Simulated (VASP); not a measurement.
Method: PBE GGA with spin-orbit coupling, VASP's PBE PAW potentials (set 64) (plane waves; VASP).

Input for VASP

### INCAR
```
LNONCOLLINEAR  =  .True.
ISMEAR  =  0   # Gaussian
LWAVE  =  .False.
SIGMA  =  0.2
LASPH  =  .True.   # aspherical one-centre terms
LREAL  =  .False.   # projection in real space or not
LSORBIT  =  .True.
LCHARG  =  .False.
NELM  =  100   # most electronic steps
ALGO  =  Normal   # blocked Davidson
SYSTEM  =  Sb2Te3
ENCUT  =  300   # plane-wave cut-off (eV)
GGA  =  PE   # PBE
MAGMOM  =  15*0.0
ISIF  =  2   # forces and stress, cell fixed
PREC  =  Accurate
EDIFF  =  1E-6   # SCF stop (eV)
GGA_COMPAT  =  .False.
LMAXMIX  =  4
LORBIT  =  11   # lm-projected
```

File KPOINTS:
```
Automatic mesh
0
gamma
 4 4 4
```

POSCAR:
```
Sb2Te3
1
    2.1734800000     1.2548590000    10.6983980000
   -2.1734800000     1.2548590000    10.6983980000
    0.0000000000    -2.5097180000    10.6983980000
Sb Te
2 3
Direct
  0.6042000000   0.6042000000   0.6042000000
  0.3958000000   0.3958000000   0.3958000000
  0.7825430000   0.7825430000   0.7825430000
  0.2174570000   0.2174570000   0.2174570000
  0.0000000000   0.0000000000   0.0000000000
```

POTCAR, in this order: Sb Te (PBE.64 set). Program: vasp_ncl.

Output of the run:

### OUTCAR
```
 ion  position               nearest neighbor table
   1  0.604  0.604  0.604-   4 3.04   4 3.04   4 3.04   5 3.21   5 3.21   5 3.21
   2  0.396  0.396  0.396-   3 3.04   3 3.04   3 3.04   5 3.21   5 3.21   5 3.21
   3  0.783  0.783  0.783-   2 3.04   2 3.04   2 3.04
   4  0.217  0.217  0.217-   1 3.04   1 3.04   1 3.04
   5  0.000  0.000  0.000-   1 3.21   2 3.21   1 3.21   1 3.21   2 3.21   2 3.21
  LATTYP: Found a trigonal (rhomboedric) cell.
 ALAT       =    10.9888309745
 COS(alpha) =     0.9217582950
 Subroutine PRICEL returns:
 Original cell was already a primitive cell.
 Subroutine GETGRP returns: Found 12 space group operations
The static configuration has the point symmetry D_3d.
The dynamic configuration has the point symmetry D_3d.
The overall configuration has the point symmetry D_3d.
 Subroutine INISYM returns: Found 12 space group operations
 Subroutine IBZKPT returns following result:
 Found     13 irreducible k-points:

 Following reciprocal coordinates:
            Coordinates               Weight
  0.000000  0.000000  0.000000      1.000000
  0.250000 -0.000000 -0.000000      6.000000
  0.500000 -0.000000 -0.000000      3.000000
  0.250000  0.250000 -0.000000      6.000000
  0.500000  0.250000 -0.000000     12.000000
 -0.250000  0.250000  0.000000      6.000000
  0.500000  0.500000 -0.000000      3.000000
  0.250000  0.250000  0.250000      2.000000
  0.500000  0.250000  0.250000      6.000000
 -0.250000  0.250000  0.250000      6.000000
  0.500000  0.500000  0.250000      6.000000
 -0.250000  0.500000  0.250000      6.000000
  0.500000  0.500000  0.500000      1.000000
   k-points           NKPTS =     13   k-points in BZ     NKDIM =     13   number of bands    NBANDS=     36
   number of dos      NEDOS =    301   number of ions     NIONS =      5
   total plane-waves  NPLWV = 262144
   dimension x,y,z NGX =    64 NGY =   64 NGZ =   64
   dimension x,y,z NGXF=   128 NGYF=  128 NGZF=  128
   ions per type =               2   3
   PREC   = accura    normal or accurate (medium, high low for compatibility)
   ISTART =      0    job   : 0-new  1-cont  2-samecut
   ICHARG =      2    charge: 1-file 2-atom 10-const
   ISPIN  =      1    spin polarized calculation?
   LNONCOLLINEAR =      T non collinear calculations
   LSORBIT =      T    spin-orbit coupling
   INIWAV =      1    electr: 0-lowe 1-rand  2-diag
   ENCUT  =  300.0 eV  22.05 Ry    4.70 a.u.  15.52 15.52 15.52*2*pi/ulx,y,z
   NELM   =    100;   NELMIN=  2; NELMDL= -5     # of ELM steps
   EDIFF  = 0.1E-05   stopping-criterion for ELM
   LREAL  =      F    real-space projection
   NLSPLINE    = F    spline interpolate recip. space projectors
   LMAXMIX     =    4 max onsite mixed and CHGCAR
   VOSKOWN=      0    Vosko Wilk Nusair interpolation
   EDIFFG = 0.1E-04   stopping-criterion for IOM
   NSW    =      0    number of steps for IOM
   NBLOCK =      1;   KBLOCK =      1    inner block; outer block
   IBRION =     -1    ionic relax: 0-MD 1-quasi-New 2-CG
   NFREE  =      0    steps in history (QN), initial steepest desc. (CG)
   ISIF   =      2    stress and relaxation
   ISYM   =      2    0-nonsym 1-usesym 2-fastsym
   TEIN   =    0.0    initial temperature
   TEBEG  =    0.0;   TEEND  =   0.0 temperature during run
   SMASS  =  -3.00    Nose mass-parameter (am)
   PSTRESS=    0.0 pullay stress
   NELECT =      28.0000    total number of electrons
   EFERMI =   0.00;   METHOD = LEGACY
   ISMEAR =     0;   SIGMA  =   0.20  broadening in eV -4-tet -1-fermi 0-gaus
   IALGO  =     38    algorithm
   LDIAG  =      T    sub-space diagonalisation (order eigenvalues)
   IMIX   =      4    mixing-type and parameters
     AMIX     =   0.40;   BMIX     =  1.00
     AMIX_MAG =   1.60;   BMIX_MAG =  1.00
     AMIN     =   0.10
   GGA     = PE    functional components
...
```

**OSZICAR**
```
       N       E                     dE             d eps       ncg     rms          rms(c)
DAV:   1     0.104480391284E+03    0.10448E+03   -0.70759E+03   936   0.784E+02
DAV:   2    -0.911716607589E+01   -0.11360E+03   -0.11035E+03  1180   0.158E+02
DAV:   3    -0.186674204057E+02   -0.95503E+01   -0.94257E+01  1112   0.479E+01
DAV:   4    -0.189564380300E+02   -0.28902E+00   -0.28654E+00  1344   0.901E+00
DAV:   5    -0.189617334842E+02   -0.52955E-02   -0.52804E-02  1204   0.129E+00    0.875E+00
DAV:   6    -0.188071553856E+02    0.15458E+00   -0.40140E-01  1096   0.301E+00    0.609E+00
DAV:   7    -0.188099312927E+02   -0.27759E-02   -0.12548E-01  1092   0.173E+00    0.281E+00
DAV:   8    -0.188150988343E+02   -0.51675E-02   -0.22460E-02  1224   0.744E-01    0.618E-01
DAV:   9    -0.188135975799E+02    0.15013E-02   -0.53775E-03  1256   0.401E-01    0.346E-01
DAV:  10    -0.188138224700E+02   -0.22489E-03   -0.26808E-03  1092   0.221E-01    0.147E-01
DAV:  11    -0.188139027753E+02   -0.80305E-04   -0.21891E-04  1076   0.963E-02    0.574E-02
DAV:  12    -0.188139212836E+02   -0.18508E-04   -0.38315E-05  1104   0.340E-02    0.290E-02
DAV:  13    -0.188139308539E+02   -0.95703E-05   -0.61772E-06  1088   0.147E-02    0.134E-02
DAV:  14    -0.188139339571E+02   -0.31031E-05   -0.28449E-06   936   0.988E-03    0.434E-03
DAV:  15    -0.188139341909E+02   -0.23383E-06   -0.52984E-07   580   0.465E-03
   1 F= -.18813934E+02 E0= -.18807916E+02  d E =-.120362E-01  mag=     0.0000    -0.0000     0.0000
```

File OUTCAR:
```
------------------------ aborting loop because EDIFF is reached ----------------------------------------
  FORCE on cell =-STRESS in cart. coord.  units (eV):
  Direction    XX          YY          ZZ          XY          YZ          ZX
  --------------------------------------------------------------------------------------
  Total       -0.5575837     -0.5575835     -1.0529065      0.0000000      0.0000000     -0.0000000
  in kB       -5.1027005     -5.1026984     -9.6356232      0.0000000      0.0000000     -0.0000000
  external PRESSURE =      -6.6136740 kB  Pullay stress =       0.0000000 kB
  volume of cell :      175.07
      direct lattice vectors                 reciprocal lattice vectors
     2.173480000  1.254859000 10.698398000     0.230045825  0.132817047  0.031157313
    -2.173480000  1.254859000 10.698398000    -0.230045825  0.132817047  0.031157313
     0.000000000 -2.509718000 10.698398000     0.000000000 -0.265634094  0.031157313
 POSITION                                       TOTAL-FORCE (eV/Angst)
 -----------------------------------------------------------------------------------
      0.00000      0.00000     19.39192         0.000000     -0.000000     -0.049913
      0.00000      0.00000     12.70328         0.000000     -0.000000      0.049913
      0.00000      0.00000     25.11587         0.000000     -0.000000     -0.134655
      0.00000      0.00000      6.97932         0.000000      0.000000      0.134655
      0.00000      0.00000      0.00000         0.000000     -0.000000      0.000000
 -----------------------------------------------------------------------------------
    total drift:                               -0.000000      0.000000      0.000000
  FREE ENERGIE OF THE ION-ELECTRON SYSTEM (eV)
  ---------------------------------------------------
  free  energy   TOTEN  =       -18.8139341909 eV

  energy  without entropy=      -18.8018979432  energy(sigma->0) =      -18.80791607

 total charge

# of ion       s       p       d       tot
------------------------------------------
    1        1.291   0.953   0.046   2.290
    2        1.291   0.953   0.046   2.290
    3        1.405   1.893   0.022   3.320
    4        1.405   1.893   0.022   3.320
    5        1.389   1.933   0.027   3.349
--------------------------------------------------
tot          6.781   7.625   0.164  14.570

 magnetization (x)

# of ion       s       p       d       tot
------------------------------------------
    1        0.000  -0.000   0.000  -0.000
    2        0.000  -0.000   0.000  -0.000
    3        0.000   0.000   0.000   0.000
    4        0.000   0.000   0.000   0.000
    5        0.000   0.000   0.000   0.000
--------------------------------------------------
tot          0.000   0.000   0.000   0.000

 magnetization (y)

# of ion       s       p       d       tot
------------------------------------------
    1        0.000  -0.000   0.000  -0.000
    2        0.000   0.000   0.000   0.000
    3        0.000   0.000   0.000   0.000
    4        0.000   0.000   0.000   0.000
    5        0.000   0.000  -0.000  -0.000
--------------------------------------------------
tot          0.000   0.000  -0.000  -0.000

 magnetization (z)

# of ion       s       p       d       tot
------------------------------------------
    1        0.000   0.000   0.000   0.000
    2        0.000   0.000   0.000   0.000
    3        0.000   0.000   0.000   0.000
    4        0.000   0.000   0.000   0.000
    5        0.000   0.000   0.000   0.000
--------------------------------------------------
tot          0.000   0.000   0.000   0.000

 Ion:    1  E_soc:     -0.1175324

 Ion:    2  E_soc:     -0.1175324

 Ion:    3  E_soc:     -0.2236657

 Ion:    4  E_soc:     -0.2236657

 Ion:    5  E_soc:     -0.2024891
```
(Selected blocks of OUTCAR.)

The structure comes from a computed database's Sb2Te3 entry; how it stands against other phases isn't given here. The cell was not relaxed at this level. The k-mesh is coarse (spacing up to 0.42 per Å, 2π included), so the numbers may not be converged in it. The run is one of a series of settings (GGA_COMPAT = .FALSE., LNONCOLLINEAR = .TRUE., LSORBIT = .TRUE., MAGMOM = 0.0 0.0 0.0 0.0 0.0 0.0 0.0 0.0 0.0 0.0 0.0 0.0 0.0 0.0 0.0, program vasp_ncl against the base run), some of them coarse on purpose.
